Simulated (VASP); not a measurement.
```xyz
3
Lattice="1.8546 -3.2123 0.0000 1.8546 3.2123 0.0000 0.0000 0.0000 6.1658" Properties=species:S:1:pos:R:3 pbc="T T T"
Hf     0.0000     0.0000     0.0000
Se     1.8546     1.0708     1.5708
Se     1.8546    -1.0708     4.5951
```

Level of theory: PBEsol GGA, VASP's PBE PAW potentials (set 64) (plane waves; VASP). Numerical set-up: 530 eV cut-off, 6×6×4 Γ-centred mesh, Gaussian smearing of 0.050 eV, potentials Hf_pv Se.

Tensors are in the Cartesian frame of the cell as typed. Without a dispersion term in the relaxation, distances and binding between the weakly bound layers, chains or molecules are unreliable, and so is what depends on them.

Question: Give the elastic stiffness tensor with the ions relaxed (GPa, in the frame of the cell).

Answer: 
|  | xx | yy | zz | yz | xz | xy |
|---|---|---|---|---|---|---|
| xx | 120 | 23.1 | 4.5 | 2.0 | 0.0 | 0.0 |
| yy | 23.1 | 120 | 4.5 | -2.0 | 0.0 | 0.0 |
| zz | 4.5 | 4.5 | 27.3 | 0.0 | 0.0 | 0.0 |
| yz | 2.0 | -2.0 | 0.0 | 8.9 | 0.0 | 0.0 |
| xz | 0.0 | 0.0 | 0.0 | 0.0 | 8.9 | 2.0 |
| xy | 0.0 | 0.0 | 0.0 | 0.0 | 2.0 | 48.4 |

Question: What does the run give for the Hill bulk modulus, Hill shear modulus, Young's modulus, Poisson's ratio?

Answer: 
The Hill bulk modulus comes out as 29.2 GPa and the Hill shear modulus is 22.2 GPa. The Young's modulus is 53.1 GPa and the Poisson's ratio comes out as 0.197.

The compound is HfSe2 in the 1T layered structure. It was relaxed first.
